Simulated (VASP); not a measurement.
# SbRu (Pnma) in VASP: single point with r2SCAN

Aim: the single point of SbRu with r2SCAN.

Program: VASP 6.6.1. These are calculated values, not measurements. Logs are shortened: lines on timing, memory, paths and dates and some standing lists are left out, and cuts for length are marked.

### Step 1. The cell of the first run

It takes space group Pnma (No. 62, orthorhombic). The conventional cell has a = 6.095 Å, b = 3.911 Å, c = 6.781 Å, α = 90.00°, β = 90.00°, γ = 90.00°. Sb (site symmetry m) has 6 Ru at 2.68 to 2.78 Å and 2 Sb at 3.55 Å within 3.6 Å. Ru (site symmetry m) has 6 Sb at 2.68 to 2.78 Å and 4 Ru at 3.07 to 3.60 Å within 3.7 Å.

### Step 2. Single point, r2SCAN

Contents of POSCAR:

```
SbRu
1.0
    6.0949500000      0.0000000000      0.0000000000
    0.0000000000      3.9108340000      0.0000000000
    0.0000000000      0.0000000000      6.7805680000
Sb Ru
4 4
Direct
    0.2745000000      0.2500000000      0.9184000000
    0.2255000000      0.7500000000      0.4184000000
    0.7745000000      0.2500000000      0.5816000000
    0.7255000000      0.7500000000      0.0816000000
    0.9953000000      0.2500000000      0.2229000000
    0.5047000000      0.7500000000      0.7229000000
    0.4953000000      0.2500000000      0.2771000000
    0.0047000000      0.7500000000      0.7771000000
```

Contents of INCAR.step1:

```
SYSTEM = SbRu
PREC = Accurate ; ENCUT = 520
ISMEAR = 0 ; SIGMA = 0.0119
LREAL = .FALSE. ; LASPH = .TRUE.
NELM = 80 ; NBANDS = 48
GGA = PE ; ALGO = Normal
EDIFF = 1E-4 ; LWAVE = .TRUE.
LCHARG = .FALSE.
```

Contents of INCAR.step2:

```
SYSTEM = SbRu
PREC = Accurate ; ENCUT = 520
EDIFF = 1E-7 ; ISMEAR = 0
SIGMA = 0.0119 ; LREAL = .FALSE.
LASPH = .TRUE. ; NELM = 80
ALGO = Normal ; ISIF = 2
LWAVE = .FALSE. ; LCHARG = .TRUE.
METAGGA = R2SCAN ; LMIXTAU = .TRUE.
LELF = .TRUE. ; LVHAR = .TRUE.
NBANDS = 48 ; ISTART = 1
```

Contents of KPOINTS:

```
Automatic mesh
0
G
  4 7 4
  0 0 0
```

Potentials or basis: VASP PAW PBE potentials, release 64 (Sb, Ru_pv).

On the command line:

```console
> cat potpaw_PBE.64/Sb/POTCAR potpaw_PBE.64/Ru_pv/POTCAR > POTCAR
> cp INCAR.step1 INCAR
> mpirun -np 1 vasp_std > vasp.out
> cp INCAR.step2 INCAR
> mpirun -np 1 vasp_std > vasp.out
```

OUTCAR:

```text
SYSTEM = SbRu
   PREC = Accurate
   ENCUT = 520
   EDIFF = 1E-7
   ISMEAR = 0
   LREAL = .FALSE.
   LASPH = .TRUE.
   NELM = 80
   ISIF = 2
   METAGGA = R2SCAN
   ISTART = 1

 ion  position               nearest neighbor table
   1  0.275  0.250  0.918-   5 2.68   8 2.73   8 2.73   6 2.75   6 2.75   7 2.78   4 3.55   4 3.55

   2  0.225  0.750  0.418-   6 2.68   7 2.73   7 2.73   5 2.75   5 2.75   8 2.78   3 3.55   3 3.55

   3  0.775  0.250  0.582-   7 2.68   6 2.73   6 2.73   8 2.75   8 2.75   5 2.78   2 3.55   2 3.55
[... 7 lines left out ...]
   7  0.495  0.250  0.277-   3 2.68   2 2.73   2 2.73   4 2.75   4 2.75   1 2.78   5 3.07   5 3.07

   8  0.005  0.750  0.777-   4 2.68   1 2.73   1 2.73   3 2.75   3 2.75   2 2.78   6 3.07   6 3.07

  LATTYP: Found a simple orthorhombic cell.
 ALAT       =     3.9108340000
 B/A-ratio  =     1.5584783195
 C/A-ratio  =     1.7337907976

  Lattice vectors:

 A1 = (   0.0000000000,  -3.9108340000,   0.0000000000)
 A2 = (   6.0949500000,   0.0000000000,   0.0000000000)
 A3 = (   0.0000000000,   0.0000000000,   6.7805680000)

Analysis of symmetry for initial positions (statically):
=====================================================================
 Subroutine PRICEL returns:
 Original cell was already a primitive cell.

 Routine SETGRP: Setting up the symmetry group for a
 simple orthorhombic supercell.

 Subroutine GETGRP returns: Found  8 space group operations
 (whereof  2 operations were pure point group operations)
 out of a pool of  8 trial point group operations.

The static configuration has the point symmetry S_2 .
 The point group associated with its full space group is D_2h.

Analysis of symmetry for dynamics (positions and initial velocities):
=====================================================================
 Subroutine PRICEL returns:
 Original cell was already a primitive cell.

 Routine SETGRP: Setting up the symmetry group for a
 simple orthorhombic supercell.

 Subroutine GETGRP returns: Found  8 space group operations
 (whereof  2 operations were pure point group operations)
 out of a pool of  8 trial point group operations.

The dynamic configuration has the point symmetry S_2 .
 The point group associated with its full space group is D_2h.

 Subroutine INISYM returns: Found  8 space group operations
 (whereof  2 operations are pure point group operations),
 and found     1 'primitive' translations

[... 104 lines left out ...]
   ENCUT  =  520.0 eV  38.22 Ry    6.18 a.u.  11.33  7.27 12.61*2*pi/ulx,y,z
   NELM   =     80;   NELMIN=  2; NELMDL=  0     # of ELM steps
   EDIFF  = 0.1E-06   stopping-criterion for ELM
   LREAL  =      F    real-space projection
   EDIFFG = 0.1E-05   stopping-criterion for IOM
   NSW    =      0    number of steps for IOM
   IBRION =     -1    ionic relax: 0-MD 1-quasi-New 2-CG
   NFREE  =      0    steps in history (QN), initial steepest desc. (CG)
   ISIF   =      2    stress and relaxation
   ISYM   =      2    0-nonsym 1-usesym 2-fastsym
   POTIM  = 0.5000    time-step for ionic-motion
   TEBEG  =    0.0;   TEEND  =   0.0 temperature during run
   PSTRESS=    0.0 pullay stress
   NELECT =      76.0000    total number of electrons
   NUPDOWN=      -1.0000    fix difference up-down
   EMIN   =  10.00;   EMAX   =-10.00  energy-range for DOS
   EFERMI =   0.00;   METHOD = LEGACY
   ISMEAR =     0;   SIGMA  =   0.01  broadening in eV -4-tet -1-fermi 0-gaus
   EFERMI_NEDOS =   21; number of points for ismear=-14 and -15
   IALGO  =     38    algorithm
   IMIX   =      4    mixing-type and parameters
     AMIX     =   0.40;   BMIX     =  1.00
     AMIX_MAG =   1.60;   BMIX_MAG =  1.00
  volume/ion in A,a.u.               =      20.20       136.34
  Fermi-wavevector in a.u.,A,eV,Ry     =   1.273046  2.405708 22.050236  1.620647
  Thomas-Fermi vector in A             =   2.405891
   LORBIT       =      0    0 simple, 1 ext, 2 COOP (PROOUT), +10 PAW based schemes
   METAGGA = R2SCAN    functional components
   LHFCALC =     F    Hartree Fock is set to
   AEXX    =    0.0000 exact exchange contribution
   IVDW    =     0    specifies the selected vdW correction
   LEPSILON=     F    determine dielectric tensor
   LRPA    =     F    only Hartree local field effects (RPA)
 non-spin polarized calculation
 Gauss-broadening in eV      SIGMA  =   0.01
  energy-cutoff  :      520.00
  volume of cell :      161.62
 maximum number of plane-waves:      4385
 NGX is ok and might be reduce to    48
   NGX = 23   NGY = 15   NGZ = 25

 number of electron      75.9999975 magnetization

 Free energy of the ion-electron system (eV)
  ---------------------------------------------------
  ext. energy  EPLUGINS =         0.00000000
  ---------------------------------------------------
  free energy    TOTEN  =      -205.07651893 eV

  energy without entropy =     -205.07589064  energy(sigma->0) =     -205.07620478

 E-fermi :   9.3325     XC(G=0): -12.2452

 val. band max:        9.3316527130   @ k =   0.5000   0.4286   0.2500
 cond. band min:       9.3407811681   @ k =   0.2500   0.4286   0.0000
 fundamental gap:      0.0091284551
 Fermi energy:         9.3325475811

 k-point     1 :       0.0000    0.0000    0.0000
  band No.  band energies     occupation
      1     -34.2138      2.00000
      2     -34.2074      2.00000
      3     -34.0493      2.00000
      4     -34.0452      2.00000
      5     -33.9951      2.00000
      6     -33.9766      2.00000
[... 1213 lines left out ...]
     47      13.8596      0.00000
     48      13.8596      0.00000

 [... further k-points ...]
[... 5 lines left out ...]
  --------------------------------------------------------------------------------------
  -------------------------------------------------------------------------------------
  Total      -14.4257469     -8.7409243     -8.4283845      0.0000000      0.0000000      0.0000000
  in kB     -143.0023862    -86.6487569    -83.5505504      0.0000000      0.0000000      0.0000000
  external PRESSURE =    -104.4005645 kB  Pullay stress =       0.0000000 kB

 VOLUME and BASIS-vectors are now :
 -----------------------------------------------------------------------------
  energy-cutoff  :      520.00
  volume of cell :      161.62
      direct lattice vectors                 reciprocal lattice vectors
     6.094950000  0.000000000  0.000000000     0.164070255  0.000000000  0.000000000
     0.000000000  3.910834000  0.000000000     0.000000000  0.255699935  0.000000000
     0.000000000  0.000000000  6.780568000     0.000000000  0.000000000  0.147480270

 POSITION                                       TOTAL-FORCE (eV/Angst)
 -----------------------------------------------------------------------------------
      1.67306      0.97771      6.22727         0.468639      0.000000     -0.056694
      1.37441      2.93313      2.83699        -0.468639      0.000000     -0.056694
      4.72054      0.97771      3.94358         0.468639      0.000000      0.056694
      4.42189      2.93313      0.55329        -0.468639      0.000000      0.056694
      6.06630      0.97771      1.51139         0.171037      0.000000     -0.039805
      3.07612      2.93313      4.90167        -0.171037     -0.000000     -0.039805
      3.01883      0.97771      1.87890         0.171037      0.000000      0.039805
      0.02865      2.93313      5.26918        -0.171037     -0.000000      0.039805
 -----------------------------------------------------------------------------------
    total drift:                                0.000000      0.000000      0.000000

  FREE ENERGIE OF THE ION-ELECTRON SYSTEM (eV)
  ---------------------------------------------------
  free  energy   TOTEN  =      -205.0765189318 eV

  energy  without entropy=     -205.0758906363  energy(sigma->0) =     -205.07620478
```

OUTCAR.step1:

```text
SYSTEM = SbRu
   PREC = Accurate
   ENCUT = 520
   ISMEAR = 0
   LREAL = .FALSE.
   LASPH = .TRUE.
   NELM = 80
[... 1479 lines left out ...]
      3.07612      2.93313      4.90167        -0.138298     -0.000000     -0.078496
      3.01883      0.97771      1.87890         0.138298      0.000000      0.078496
      0.02865      2.93313      5.26918        -0.138298     -0.000000      0.078496
 -----------------------------------------------------------------------------------
    total drift:                                0.000000      0.000000      0.000000

  FREE ENERGIE OF THE ION-ELECTRON SYSTEM (eV)
  ---------------------------------------------------
  free  energy   TOTEN  =       -53.8195438844 eV

  energy  without entropy=      -53.8187589983  energy(sigma->0) =      -53.81915144
```

It took 11 min on 1 thread of Intel Xeon Platinum 8488C (Sapphire Rapids), shared host; peak memory 0.42 GiB.

What came out:

```
Free energy            : -205.0765 eV
Pressure               : -10.4 GPa
Largest force          : 0.472 eV/Å
Band gap on the k mesh : zero (bands 38 and 39 overlap by 0.96 eV)
```

Forces on the atoms (eV/Å):
```
Sb   0.469  0.000 -0.057
Sb  -0.469  0.000 -0.057
Sb   0.469  0.000  0.057
Sb  -0.469  0.000  0.057
Ru   0.171  0.000 -0.040
Ru  -0.171  0.000 -0.040
Ru   0.171  0.000  0.040
Ru  -0.171  0.000  0.040
```

Levels at points of the mesh, in eV from the Fermi level:
```csv
k point,band 35,band 36,band 37,band 38,band 39,band 40,band 41,band 42
"(0.00, 0.00, 0.00)",-0.74,-0.63,-0.55,-0.45,-0.41,1.46,1.79,1.95
"(0.50, 0.00, 0.00)",-0.63,-0.63,-0.44,-0.44,0.54,0.54,2.13,2.13
"(0.00, 0.00, 0.50)",-0.56,-0.56,-0.27,-0.27,1.11,1.11,1.49,1.49
"(0.50, 0.00, 0.50)",-0.98,-0.98,0.40,0.40,1.37,1.37,1.96,1.96
```

Caveat: the stress differs along the axes, from -14 to -8 GPa; the PAW data sets were made with another functional, which shifts forces and pressure a little; spin-orbit coupling is left out, which moves the levels of the heavy elements.
